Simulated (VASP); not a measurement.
# NbSiO4 (Amm2) in VASP: density of states with PBE

Aim: the density of states of NbSiO4 with PBE.

Program: VASP 6.6.1. These are calculated values, not measurements. Logs are shortened: lines on timing, memory, paths and dates and some standing lists are left out, and cuts for length are marked.

**1. Starting point**

The structure is orthorhombic, space group Amm2 (No. 38). The conventional cell has a = 6.040 Å, b = 5.729 Å, c = 8.252 Å, α = 90.00°, β = 90.00°, γ = 90.00°. Around Nb (site symmetry m) lie 6 O at 1.94 to 2.20 Å. Si (site symmetry mm2) is surrounded by 4 O at 1.64 to 1.67 Å. Si (site symmetry mm2) is surrounded by 4 O at 1.62 to 1.65 Å. O (site symmetry m) has 1 Si at 1.64 Å as nearest neighbours. O (site symmetry m) has 1 Si at 1.67 Å as nearest neighbours. O (site symmetry m) has 1 Si at 1.62 Å as nearest neighbours. O (site symmetry m) is surrounded by 1 Si at 1.65 Å.

The cell was built by a generator and needn't be a form met in nature.

**2. Density of states, PBE**

POSCAR

```
NbSiO4                                  
1.0
    6.0396995439      0.0000000000      0.0000000000
    0.0000000000      2.8647059073      4.1262336759
    0.0000000000     -2.8647059073      4.1262336759
  Nb              Si              O             
     2     2     8
Direct
     0.7676178295380878    0.9896645904565025    0.9896645904565025
     0.2323821704619122    0.9896645904565025    0.9896645904565025
     0.5000000000000000    0.6354146850475695    0.6354146850475695
     0.0000000000000000    0.3401465852110774    0.3401465852110774
     0.2851948148040293    0.7574926852020961    0.7574926852020961
     0.7148051851959706    0.7574926852020961    0.7574926852020961
     0.5000000000000000    0.2802039876828454    0.7683612574360852
     0.5000000000000000    0.7683612574360852    0.2802039876828454
     0.2176408809020500    0.2258780309410943    0.2258780309410943
     0.7823591190979501    0.2258780309410943    0.2258780309410943
     0.0000000000000000    0.2285343905315958    0.6915152108914423
     0.0000000000000000    0.6915152108914423    0.2285343905315958
```

INCAR.step1

```
PREC = Accurate ; ENCUT = 520
EDIFF = 1E-7 ; ISMEAR = 0
SIGMA = 0.1 ; LREAL = False
LASPH = True ; NELM = 100
ALGO = Normal ; ISIF = 2
LWAVE = False ; LCHARG = True
LMAXMIX = 4 ; GGA = PE
NBANDS = 53 ; KPAR = 8
```

KPOINTS.step1

```
regular mesh
0
Gamma
  5 5 5
```

INCAR.step2

```
PREC = Accurate ; ENCUT = 520
EDIFF = 1E-7 ; ISMEAR = -5
SIGMA = 0.1 ; LREAL = False
LASPH = True ; NELM = 100
ALGO = Normal ; ISIF = 2
LWAVE = False ; LCHARG = False
LMAXMIX = 4 ; GGA = PE
LORBIT = 11 ; NBANDS = 53
KPAR = 8 ; NEDOS = 2001
ICHARG = 11
```

KPOINTS.step2

```
regular mesh
0
Gamma
  8 8 8
```

Potentials or basis: VASP PAW PBE potentials, release 64 (Nb_sv, Si, O).

On the command line:

```sh
cat potpaw_PBE.64/Nb_sv/POTCAR potpaw_PBE.64/Si/POTCAR potpaw_PBE.64/O/POTCAR > POTCAR
cp INCAR.step1 INCAR
cp KPOINTS.step1 KPOINTS
mpirun -np 8 vasp_std > vasp.out
cp INCAR.step2 INCAR
cp KPOINTS.step2 KPOINTS
mpirun -np 8 vasp_std > vasp.out
```

OUTCAR:

```text
PREC = Accurate
   ENCUT = 520
   EDIFF = 1E-7
   ISMEAR = -5
   LREAL = False
   LASPH = True
   NELM = 100
   ISIF = 2
   GGA = PE
   LORBIT = 11
   ICHARG = 11

 ion  position               nearest neighbor table
   1  0.768  0.990  0.990-   6 1.94  10 1.95  11 2.10  12 2.10   8 2.20   7 2.20   2 2.81
   2  0.232  0.990  0.990-   5 1.94   9 1.95  11 2.10  12 2.10   8 2.20   7 2.20   1 2.81
   3  0.500  0.635  0.635-   5 1.64   6 1.64   7 1.67   8 1.67
   4  0.000  0.340  0.340-   9 1.62  10 1.62  11 1.65  12 1.65
   5  0.285  0.757  0.757-   3 1.64   2 1.94
   6  0.715  0.757  0.757-   3 1.64   1 1.94
   7  0.500  0.280  0.768-   3 1.67   2 2.20   1 2.20
   8  0.500  0.768  0.280-   3 1.67   2 2.20   1 2.20
   9  0.218  0.226  0.226-   4 1.62   2 1.95
  10  0.782  0.226  0.226-   4 1.62   1 1.95
  11  0.000  0.229  0.692-   4 1.65   2 2.10   1 2.10
  12  0.000  0.692  0.229-   4 1.65   2 2.10   1 2.10

  LATTYP: Found a base centered orthorhombic cell.
 ALAT       =     5.7294118146
 B/A-ratio  =     1.4403690324
 C/A-ratio  =     1.0541569954

  Lattice vectors:

 A1 = (   0.0000000000,   2.8647059073,  -4.1262336759)
 A2 = (   0.0000000000,   2.8647059073,   4.1262336759)
 A3 = (   6.0396995439,   0.0000000000,   0.0000000000)

Analysis of symmetry for initial positions (statically):
=====================================================================
 Subroutine PRICEL returns:
 Original cell was already a primitive cell.

 Routine SETGRP: Setting up the symmetry group for a
 base centered orthorhombic supercell.

 Subroutine GETGRP returns: Found  4 space group operations
 (whereof  4 operations were pure point group operations)
 out of a pool of  8 trial point group operations.

The static configuration has the point symmetry C_2v.

Analysis of symmetry for dynamics (positions and initial velocities):
=====================================================================
 Subroutine PRICEL returns:
 Original cell was already a primitive cell.

 Routine SETGRP: Setting up the symmetry group for a
 base centered orthorhombic supercell.

 Subroutine GETGRP returns: Found  4 space group operations
 (whereof  4 operations were pure point group operations)
 out of a pool of  8 trial point group operations.

The dynamic configuration has the point symmetry C_2v.

 Subroutine INISYM returns: Found  4 space group operations
 (whereof  4 operations are pure point group operations),
 and found     1 'primitive' translations

----------------------------------------------------------------------------------------

                                     Primitive cell

  volume of cell :     142.7839

  direct lattice vectors                    reciprocal lattice vectors
     6.039699544  0.000000000  0.000000000     0.165571150  0.000000000  0.000000000
     0.000000000  2.864705907  4.126233676     0.000000000  0.174537986  0.121175881
     0.000000000 -2.864705907  4.126233676     0.000000000 -0.174537986  0.121175881

  length of vectors
     6.039699544  5.023180694  5.023180694     0.165571150  0.212478476  0.212478476

  position of ions in fractional coordinates (direct lattice)
     0.767617830  0.989664590  0.989664590
     0.232382170  0.989664590  0.989664590
     0.500000000  0.635414685  0.635414685
     0.000000000  0.340146585  0.340146585
     0.285194815  0.757492685  0.757492685
     0.714805185  0.757492685  0.757492685
     0.500000000  0.280203988  0.768361257
     0.500000000  0.768361257  0.280203988
     0.217640881  0.225878031  0.225878031
     0.782359119  0.225878031  0.225878031
     0.000000000  0.228534391  0.691515211
     0.000000000  0.691515211  0.228534391

  ion indices of the primitive-cell ions
   primitive index   ion index
                 1           1
                 2           2
                 3           3
                 4           4
                 5           5
                 6           6
                 7           7
                 8           8
[... 29 lines left out ...]
 ===========================================

 Found    105 irreducible k-points:

 Following reciprocal coordinates:
            Coordinates               Weight
  0.000000  0.000000  0.000000      1.000000
  0.125000  0.000000  0.000000      2.000000
  0.250000  0.000000  0.000000      2.000000
  0.375000  0.000000  0.000000      2.000000
  0.500000  0.000000  0.000000      1.000000
  0.000000  0.125000  0.000000      4.000000
[... 16 lines left out ...]
  0.250000  0.500000  0.000000      4.000000
  0.375000  0.500000  0.000000      4.000000
 [... further k-points ...]
   k-points           NKPTS =    105   k-points in BZ     NKDIM =    105   number of bands    NBANDS=     53
   number of dos      NEDOS =   2001   number of ions     NIONS =     12
   total plane-waves  NPLWV =  76800
   dimension x,y,z NGX =    48 NGY =   40 NGZ =   40
   dimension x,y,z NGXF=    96 NGYF=   80 NGZF=   80
   ions per type =               2   2   8
   NGX,Y,Z   is equivalent  to a cutoff of  13.21, 13.24, 13.24 a.u.
   NGXF,Y,Z  is equivalent  to a cutoff of  26.42, 26.48, 26.48 a.u.
 SYSTEM =  unknown system
   PREC   = accura    normal or accurate (medium, high low for compatibility)
   ISTART =      0    job   : 0-new  1-cont  2-samecut
   ICHARG =     11    charge: 1-file 2-atom 10-const
   ISPIN  =      1    spin polarized calculation?
   LNONCOLLINEAR =      F non collinear calculations
   LSORBIT =      F    spin-orbit coupling
   LASPH  =      T    aspherical Exc in radial PAW
   ENCUT  =  520.0 eV  38.22 Ry    6.18 a.u.  11.23  9.34  9.34*2*pi/ulx,y,z
   NELM   =    100;   NELMIN=  2; NELMDL=  0     # of ELM steps
   EDIFF  = 0.1E-06   stopping-criterion for ELM
   LREAL  =      F    real-space projection
   EDIFFG = 0.1E-05   stopping-criterion for IOM
   NSW    =      0    number of steps for IOM
   IBRION =     -1    ionic relax: 0-MD 1-quasi-New 2-CG
   NFREE  =      0    steps in history (QN), initial steepest desc. (CG)
   ISIF   =      2    stress and relaxation
   ISYM   =      2    0-nonsym 1-usesym 2-fastsym
   POTIM  = 0.5000    time-step for ionic-motion
   TEBEG  =    0.0;   TEEND  =   0.0 temperature during run
   PSTRESS=    0.0 pullay stress
   NELECT =      82.0000    total number of electrons
   NUPDOWN=      -1.0000    fix difference up-down
   EMIN   =  10.00;   EMAX   =-10.00  energy-range for DOS
   EFERMI =   0.00;   METHOD = LEGACY
   ISMEAR =    -5;   SIGMA  =   0.10  broadening in eV -4-tet -1-fermi 0-gaus
   EFERMI_NEDOS =   21; number of points for ismear=-14 and -15
   IALGO  =     38    algorithm
   IMIX   =      4    mixing-type and parameters
     AMIX     =   0.40;   BMIX     =  1.00
     AMIX_MAG =   1.60;   BMIX_MAG =  1.00
  volume/ion in A,a.u.               =      11.90        80.30
  Fermi-wavevector in a.u.,A,eV,Ry     =   1.360775  2.571492 25.194032  1.851709
  Thomas-Fermi vector in A             =   2.487408
   LORBIT       =     11    0 simple, 1 ext, 2 COOP (PROOUT), +10 PAW based schemes
   GGA     = PE    functional components
   LHFCALC =     F    Hartree Fock is set to
   AEXX    =    0.0000 exact exchange contribution
   IVDW    =     0    specifies the selected vdW correction
   LEPSILON=     F    determine dielectric tensor
   LRPA    =     F    only Hartree local field effects (RPA)
 non-spin polarized calculation
 Fermi weights with tetrahedron method with Bloechl corrections
  energy-cutoff  :      520.00
  volume of cell :      142.78
 maximum number of plane-waves:      3878
 NGX is ok and might be reduce to    48

 number of electron      81.9999998 magnetization

 Free energy of the ion-electron system (eV)
  ---------------------------------------------------
  ext. energy  EPLUGINS =         0.00000000
  ---------------------------------------------------
  free energy    TOTEN  =      -101.94930370 eV

  energy without entropy =     -101.94930370  energy(sigma->0) =     -101.94930370

 E-fermi :   6.0868     XC(G=0): -10.4926

 val. band max:        6.0635982624   @ k =   0.5000  -0.2500   0.2500
 cond. band min:       6.5438977944   @ k =   0.0000   0.5000   0.5000
 fundamental gap:      0.4802995321
 Fermi energy:         6.0867503114

 k-point     1 :       0.0000    0.0000    0.0000
  band No.  band energies     occupation
      1     -50.4453      2.00000
      2     -50.3654      2.00000
      3     -26.9255      2.00000
      4     -26.8087      2.00000
      5     -26.7595      2.00000
      6     -26.4805      2.00000
[... 1333 lines left out ...]
     52      12.9245      0.00000
     53      13.5118      0.00000

 [... further k-points ...]

------------------------ aborting loop because EDIFF is reached ----------------------------------------

  FORCE on cell =-STRESS in cart. coord.  units (eV):
  Direction    XX          YY          ZZ          XY          YZ          ZX
  --------------------------------------------------------------------------------------
  -------------------------------------------------------------------------------------
  Total       -0.0053472      0.0177913     -0.0240242      0.0000000      0.0000000      0.0000000
  in kB       -0.0600012      0.1996357     -0.2695752      0.0000000      0.0000000      0.0000000
  external PRESSURE =      -0.0433135 kB  Pullay stress =       0.0000000 kB

 VOLUME and BASIS-vectors are now :
 -----------------------------------------------------------------------------
  energy-cutoff  :      520.00
  volume of cell :      142.78
      direct lattice vectors                 reciprocal lattice vectors
     6.039699544  0.000000000  0.000000000     0.165571150  0.000000000  0.000000000
     0.000000000  2.864705907  4.126233676     0.000000000  0.174537986  0.121175881
     0.000000000 -2.864705907  4.126233676     0.000000000 -0.174537986  0.121175881

 POSITION                                       TOTAL-FORCE (eV/Angst)
 -----------------------------------------------------------------------------------
      4.63618      0.00000      8.16717         0.008426      0.000000      0.000161
      1.40352      0.00000      8.16717        -0.008426      0.000000      0.000161
      3.01985      0.00000      5.24374         0.000000      0.000000      0.000744
      0.00000      0.00000      2.80705         0.000000      0.000000      0.001998
      1.72249      0.00000      6.25118         0.001643      0.000000      0.000453
      4.31721      0.00000      6.25118        -0.001643      0.000000      0.000453
      3.01985     -1.39843      4.32663         0.000000     -0.002629     -0.003246
      3.01985      1.39843      4.32663         0.000000      0.002629     -0.003246
      1.31449      0.00000      1.86405        -0.002208      0.000000      0.001084
      4.72521      0.00000      1.86405         0.002208      0.000000      0.001084
      0.00000     -1.32630      3.79634         0.000000     -0.003297      0.000178
      0.00000      1.32630      3.79634         0.000000      0.003297      0.000178
 -----------------------------------------------------------------------------------
    total drift:                               -0.000000      0.000001     -0.000933

  FREE ENERGIE OF THE ION-ELECTRON SYSTEM (eV)
  ---------------------------------------------------
  free  energy   TOTEN  =      -101.9493036987 eV

  energy  without entropy=     -101.9493036987  energy(sigma->0) =     -101.94930370

 total charge

# of ion       s       p       d       tot
------------------------------------------
    1        2.166   6.088   2.154  10.407
    2        2.166   6.088   2.154  10.407
    3        0.652   0.951   0.000   1.603
    4        0.665   0.994   0.000   1.659
    5        1.567   3.570   0.000   5.137
    6        1.567   3.570   0.000   5.137
    7        1.549   3.557   0.000   5.106
    8        1.549   3.557   0.000   5.106
    9        1.570   3.579   0.000   5.149
   10        1.570   3.579   0.000   5.149
   11        1.555   3.584   0.000   5.140
   12        1.555   3.584   0.000   5.140
--------------------------------------------------
tot         18.131  42.701   4.307  65.139
```

Run time: 81 s. Hardware: 8 MPI ranks of Intel Xeon 6975P-C (Granite Rapids), shared host; peak memory 0.68 GiB.

What came out:

```yaml
Valence_electrons_inside_the_program's_atomic_spheres: Nb 10.41; Si 1.60, 1.66; O 5.14, 5.11, 5.15
```

States per cell in windows of 1 eV (zero at the valence-band top; states under -8 eV left out):
```
from (eV)  total  Nb1_d  Nb2_d  O9_p  O10_p  O7_p  O8_p
     -8.0   6.09   0.30   0.30  0.42   0.42  0.25  0.25
     -7.0   8.23   0.31   0.31  0.37   0.37  0.64  0.64
     -6.0   8.03   0.30   0.30  0.54   0.54  0.56  0.56
     -5.0   8.20   0.17   0.17  0.59   0.59  0.75  0.75
     -4.0  10.64   0.20   0.20  1.07   1.07  0.80  0.80
     -3.0   3.34   0.02   0.02  0.45   0.45  0.32  0.32
     -2.0   0.04   0.01   0.01  0.00   0.00  0.00  0.00
     -1.0   1.96   0.64   0.64  0.01   0.01  0.04  0.04
      0.0   0.99   0.30   0.30  0.01   0.01  0.01  0.01
      1.0   7.11   2.35   2.35  0.16   0.16  0.06  0.06
      2.0   2.43   0.87   0.87  0.03   0.03  0.02  0.02
      3.0   3.26   0.88   0.88  0.02   0.02  0.06  0.06
      4.0   2.92   0.75   0.75  0.02   0.02  0.08  0.08
      5.0   2.54   0.55   0.55  0.04   0.04  0.08  0.08
      6.0   2.66   0.11   0.11  0.07   0.07  0.09  0.09
      7.0   2.40   0.08   0.08  0.07   0.07  0.08  0.08
```
